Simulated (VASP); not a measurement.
Elastic constants (GPa) of a crystal from PBEsol GGA, VASP's PBE PAW potentials (set 64) (VASP):

```json
[
 {"": "xx", "xx": "61.4", "yy": "46.8", "zz": "46.8", "yz": "0.0", "xz": "0.0", "xy": "0.0"},
 {"": "yy", "xx": "46.8", "yy": "61.4", "zz": "46.8", "yz": "0.0", "xz": "0.0", "xy": "0.0"},
 {"": "zz", "xx": "46.8", "yy": "46.8", "zz": "61.4", "yz": "0.0", "xz": "0.0", "xy": "0.0"},
 {"": "yz", "xx": "0.0", "yy": "0.0", "zz": "0.0", "yz": "22.1", "xz": "0.0", "xy": "0.0"},
 {"": "xz", "xx": "0.0", "yy": "0.0", "zz": "0.0", "yz": "0.0", "xz": "22.1", "xy": "0.0"},
 {"": "xy", "xx": "0.0", "yy": "0.0", "zz": "0.0", "yz": "0.0", "xz": "0.0", "xy": "22.1"}
]
```

Finite-difference elastic constants of metals are sensitive to mesh and smearing; shear constants can be off by tens of GPa.

Task: Work out the Voigt, Reuss and Hill moduli, Young's modulus and Poisson's ratio.

Result: All eigenvalues are positive (smallest 14.6 GPa), so the crystal is stable. K_V = (C11+C22+C33+2(C12+C13+C23))/9 = (184.2 + 2×140.4)/9 = 51.7 GPa; G_V = (184.2 − 140.4 + 3×66.3)/15 = 16.2 GPa. From the compliances, K_R = 51.7 GPa and G_R = 12.2 GPa. Hill: K = 51.7 GPa, G = 14.2 GPa, E = 9KG/(3K+G) = 39.0 GPa, ν = (3K−2G)/(2(3K+G)) = 0.374. K/G = 3.64, above Pugh's 1.75; universal anisotropy A^U = 1.63.

Task: With a density of 8.01 g/cm³, what are the mean sound speeds?

Result: v_l = √((K+4G/3)/ρ) = 2.97 km/s and v_t = √(G/ρ) = 1.33 km/s. The crystal is HgSe (zinc blende), cubic.

The compound is HgSe in the zinc blende structure. It was relaxed first.
